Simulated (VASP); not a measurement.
OSZICAR of a VASP run on Ga36N35:

File OSZICAR:
```
...
RMM:   4    -0.412206210906E+03    0.22224E-04   -0.12729E-04   724   0.255E-02    0.153E-02
RMM:   5    -0.412206212105E+03   -0.11987E-05   -0.39252E-05   535   0.134E-02
  11 F= -.41220621E+03 E0= -.41220621E+03  d E =-.108441E-01  mag=     3.0000
       N       E                     dE             d eps       ncg     rms          rms(c)
DAV:   1    -0.412209349492E+03   -0.31386E-02   -0.20661E+00   728   0.369E+00    0.248E-01
RMM:   2    -0.412212144353E+03   -0.27949E-02   -0.33905E-02   720   0.403E-01    0.108E-01
RMM:   3    -0.412212543382E+03   -0.39903E-03   -0.61243E-03   796   0.155E-01    0.816E-02
RMM:   4    -0.412212427163E+03    0.11622E-03   -0.69950E-04   733   0.606E-02    0.413E-02
RMM:   5    -0.412212419292E+03    0.78710E-05   -0.25636E-04   722   0.352E-02    0.160E-02
RMM:   6    -0.412212422407E+03   -0.31143E-05   -0.62834E-05   580   0.150E-02
  12 F= -.41221242E+03 E0= -.41221242E+03  d E =-.621030E-02  mag=     3.0000
       N       E                     dE             d eps       ncg     rms          rms(c)
DAV:   1    -0.412212419968E+03   -0.67529E-06   -0.31086E-01   784   0.143E+00    0.964E-02
RMM:   2    -0.412212853719E+03   -0.43375E-03   -0.51993E-03   720   0.158E-01    0.428E-02
RMM:   3    -0.412212916783E+03   -0.63064E-04   -0.94257E-04   797   0.607E-02    0.325E-02
RMM:   4    -0.412212899117E+03    0.17666E-04   -0.10912E-04   725   0.239E-02    0.162E-02
RMM:   5    -0.412212898431E+03    0.68597E-06   -0.39442E-05   552   0.137E-02
  13 F= -.41221290E+03 E0= -.41221290E+03  d E =-.668633E-02  mag=     3.0000
       N       E                     dE             d eps       ncg     rms          rms(c)
DAV:   1    -0.412214010348E+03   -0.11112E-02   -0.18907E+00   728   0.352E+00    0.236E-01
RMM:   2    -0.412216660628E+03   -0.26503E-02   -0.31491E-02   720   0.390E-01    0.104E-01
RMM:   3    -0.412217053446E+03   -0.39282E-03   -0.57642E-03   802   0.149E-01    0.788E-02
RMM:   4    -0.412216928814E+03    0.12463E-03   -0.65983E-04   731   0.595E-02    0.355E-02
RMM:   5    -0.412216924157E+03    0.46574E-05   -0.23004E-04   732   0.333E-02    0.159E-02
RMM:   6    -0.412216924287E+03   -0.12958E-06   -0.49273E-05   548   0.140E-02
  14 F= -.41221692E+03 E0= -.41221692E+03  d E =-.402586E-02  mag=     3.0000
       N       E                     dE             d eps       ncg     rms          rms(c)
DAV:   1    -0.412216924706E+03   -0.54910E-06   -0.84170E-03   832   0.236E-01    0.171E-02
RMM:   2    -0.412216939113E+03   -0.14407E-04   -0.16182E-04   720   0.284E-02    0.834E-03
RMM:   3    -0.412216940904E+03   -0.17908E-05   -0.27173E-05   508   0.110E-02    0.594E-03
RMM:   4    -0.412216940632E+03    0.27194E-06   -0.53038E-06   435   0.493E-03
  15 F= -.41221694E+03 E0= -.41221694E+03  d E =-.404220E-02  mag=     3.0000
       N       E                     dE             d eps       ncg     rms          rms(c)
DAV:   1    -0.412216400667E+03    0.54024E-03   -0.14073E+00   728   0.305E+00    0.214E-01
RMM:   2    -0.412218454547E+03   -0.20539E-02   -0.24534E-02   720   0.342E-01    0.907E-02
RMM:   3    -0.412218722410E+03   -0.26786E-03   -0.42313E-03   793   0.130E-01    0.683E-02
RMM:   4    -0.412218624791E+03    0.97618E-04   -0.54649E-04   728   0.534E-02    0.289E-02
RMM:   5    -0.412218625882E+03   -0.10904E-05   -0.16991E-04   740   0.283E-02    0.137E-02
RMM:   6    -0.412218625555E+03    0.32648E-06   -0.35598E-05   514   0.124E-02
  16 F= -.41221863E+03 E0= -.41221863E+03  d E =-.168492E-02  mag=     3.0000
       N       E                     dE             d eps       ncg     rms          rms(c)
DAV:   1    -0.412218698828E+03   -0.72947E-04   -0.77927E-02   768   0.718E-01    0.498E-02
RMM:   2    -0.412218805703E+03   -0.10687E-03   -0.13119E-03   720   0.789E-02    0.203E-02
RMM:   3    -0.412218819123E+03   -0.13420E-04   -0.21899E-04   769   0.298E-02    0.152E-02
RMM:   4    -0.412218813991E+03    0.51323E-05   -0.26863E-05   474   0.120E-02
  17 F= -.41221881E+03 E0= -.41221881E+03  d E =-.187336E-02  mag=     3.0000
       N       E                     dE             d eps       ncg     rms          rms(c)
DAV:   1    -0.412218895693E+03   -0.76570E-04   -0.45282E-01   728   0.173E+00    0.123E-01
RMM:   2    -0.412219552639E+03   -0.65695E-03   -0.79744E-03   720   0.198E-01    0.551E-02
RMM:   3    -0.412219645921E+03   -0.93281E-04   -0.14518E-03   802   0.753E-02    0.413E-02
RMM:   4    -0.412219612739E+03    0.33182E-04   -0.17744E-04   724   0.307E-02    0.173E-02
RMM:   5    -0.412219612559E+03    0.17929E-06   -0.55653E-05   631   0.165E-02
  18 F= -.41221961E+03 E0= -.41221961E+03  d E =-.798568E-03  mag=     3.0000
       N       E                     dE             d eps       ncg     rms          rms(c)
DAV:   1    -0.412219630691E+03   -0.17952E-04   -0.16035E-02   800   0.326E-01    0.222E-02
RMM:   2    -0.412219651215E+03   -0.20524E-04   -0.25354E-04   720   0.352E-02    0.974E-03
RMM:   3    -0.412219653261E+03   -0.20465E-05   -0.40002E-05   548   0.131E-02    0.652E-03
RMM:   4    -0.412219652546E+03    0.71559E-06   -0.55013E-06   432   0.536E-03
  19 F= -.41221965E+03 E0= -.41221965E+03  d E =-.838555E-03  mag=     3.0000
       N       E                     dE             d eps       ncg     rms          rms(c)
DAV:   1    -0.412219801732E+03   -0.14847E-03   -0.34959E-01   720   0.151E+00    0.109E-01
RMM:   2    -0.412220303861E+03   -0.50213E-03   -0.59893E-03   720   0.172E-01    0.483E-02
RMM:   3    -0.412220377768E+03   -0.73907E-04   -0.11102E-03   803   0.655E-02    0.347E-02
RMM:   4    -0.412220357999E+03    0.19769E-04   -0.11981E-04   729   0.253E-02    0.167E-02
RMM:   5    -0.412220356278E+03    0.17206E-05   -0.43723E-05   582   0.147E-02
  20 F= -.41222036E+03 E0= -.41222036E+03  d E =-.703733E-03  mag=     3.0000
       N       E                     dE             d eps       ncg     rms          rms(c)
DAV:   1    -0.412220359431E+03   -0.14325E-05   -0.22677E-03   864   0.122E-01    0.866E-03
RMM:   2    -0.412220361991E+03   -0.25594E-05   -0.34369E-05   513   0.129E-02    0.415E-03
RMM:   3    -0.412220362033E+03   -0.42241E-07   -0.44238E-06   401   0.487E-03    0.249E-03
RMM:   4    -0.412220361904E+03    0.12880E-06   -0.69627E-07   246   0.207E-03
  21 F= -.41222036E+03 E0= -.41222036E+03  d E =-.709358E-03  mag=     3.0000
       N       E                     dE             d eps       ncg     rms          rms(c)
DAV:   1    -0.412220684536E+03   -0.32250E-03   -0.29823E-01   720   0.139E+00    0.975E-02
RMM:   2    -0.412221089777E+03   -0.40524E-03   -0.49944E-03   720   0.155E-01    0.428E-02
RMM:   3    -0.412221150528E+03   -0.60752E-04   -0.93215E-04   805   0.599E-02    0.318E-02
RMM:   4    -0.412221131733E+03    0.18796E-04   -0.10269E-04   725   0.233E-02    0.149E-02
RMM:   5    -0.412221130307E+03    0.14260E-05   -0.40230E-05   550   0.137E-02
  22 F= -.41222113E+03 E0= -.41222113E+03  d E =-.768403E-03  mag=     3.0000
       N       E                     dE             d eps       ncg     rms          rms(c)
DAV:   1    -0.412221128092E+03    0.36406E-05   -0.69345E-03   832   0.212E-01    0.166E-02
RMM:   2    -0.412221139094E+03   -0.11002E-04   -0.13652E-04   725   0.256E-02    0.726E-03
RMM:   3    -0.412221140864E+03   -0.17699E-05   -0.23079E-05   479   0.101E-02    0.535E-03
RMM:   4    -0.412221140640E+03    0.22447E-06   -0.41963E-06   422   0.435E-03
  23 F= -.41222114E+03 E0= -.41222114E+03  d E =-.778736E-03  mag=     3.0000
       N       E                     dE             d eps       ncg     rms          rms(c)
DAV:   1    -0.412221091383E+03    0.49482E-04   -0.27636E-01   720   0.135E+00    0.956E-02
RMM:   2    -0.412221483315E+03   -0.39193E-03   -0.47433E-03   721   0.152E-01    0.417E-02
RMM:   3    -0.412221542643E+03   -0.59328E-04   -0.88018E-04   808   0.581E-02    0.316E-02
RMM:   4    -0.412221524163E+03    0.18479E-04   -0.97083E-05   724   0.228E-02    0.147E-02
RMM:   5    -0.412221523221E+03    0.94273E-06   -0.37645E-05   531   0.133E-02
  24 F= -.41222152E+03 E0= -.41222152E+03  d E =-.382581E-03  mag=     3.0000
       N       E                     dE             d eps       ncg     rms          rms(c)
DAV:   1    -0.412221538370E+03   -0.14206E-04   -0.10947E-02   768   0.268E-01    0.182E-02
RMM:   2    -0.412221552209E+03   -0.13839E-04   -0.17046E-04   720   0.288E-02    0.803E-03
RMM:   3    -0.412221553446E+03   -0.12373E-05   -0.25991E-05   498   0.107E-02    0.530E-03
RMM:   4    -0.412221552998E+03    0.44798E-06   -0.39505E-06   425   0.440E-03
  25 F= -.41222155E+03 E0= -.41222155E+03  d E =-.412358E-03  mag=     3.0000
       N       E                     dE             d eps       ncg     rms          rms(c)
DAV:   1    -0.412221410755E+03    0.14269E-03   -0.16901E-01   720   0.106E+00    0.785E-02
RMM:   2    -0.412221671483E+03   -0.26073E-03   -0.30823E-03   721   0.122E-01    0.337E-02
RMM:   3    -0.412221703207E+03   -0.31724E-04   -0.51351E-04   785   0.454E-02    0.236E-02
RMM:   4    -0.412221693536E+03    0.96707E-05   -0.63904E-05   684   0.182E-02
  26 F= -.41222169E+03 E0= -.41222169E+03  d E =-.140538E-03  mag=     3.0000
       N       E                     dE             d eps       ncg     rms          rms(c)
DAV:   1    -0.412221739245E+03   -0.36038E-04   -0.23455E-02   728   0.394E-01    0.284E-02
RMM:   2    -0.412221775382E+03   -0.36137E-04   -0.42602E-04   720   0.452E-02    0.120E-02
RMM:   3    -0.412221778411E+03   -0.30288E-05   -0.60975E-05   582   0.162E-02    0.814E-03
RMM:   4    -0.412221777041E+03    0.13693E-05   -0.89273E-06   426   0.676E-03
  27 F= -.41222178E+03 E0= -.41222178E+03  d E =-.224043E-03  mag=     3.0000
```

Task: Which electronic solver shows in the log?

Result: Each ionic step opens with blocked Davidson (DAV) and goes on with RMM-DIIS (RMM), the pattern of ALGO = Fast. The INCAR had ALGO = Fast.

Task: How was spin treated?

Result: Collinear spin (ISPIN = 2): the summary line carries one mag value, 3.00 μB in the cell.

Task: Can the final energy be trusted as converged?

Result: Self-consistency was reached. It stopped with EDIFF = 1E-5, NELM = 100, NSW = 60 and EDIFFG = -0.03 after 27 ionic steps (PBE GGA, plane waves, VASP's PBE PAW potentials (set 64)).  The cell is charged, with a uniform compensating background. The supercell is sampled at Γ alone, which is coarse: total energies, pressure and levels can be off, energies of defects by several tenths of an eV.

The cell is a supercell with a defect, built from GaN (wurtzite): vac_N, charge -2. The total moment is imposed (NUPDOWN), so this need not be the lowest spin state.
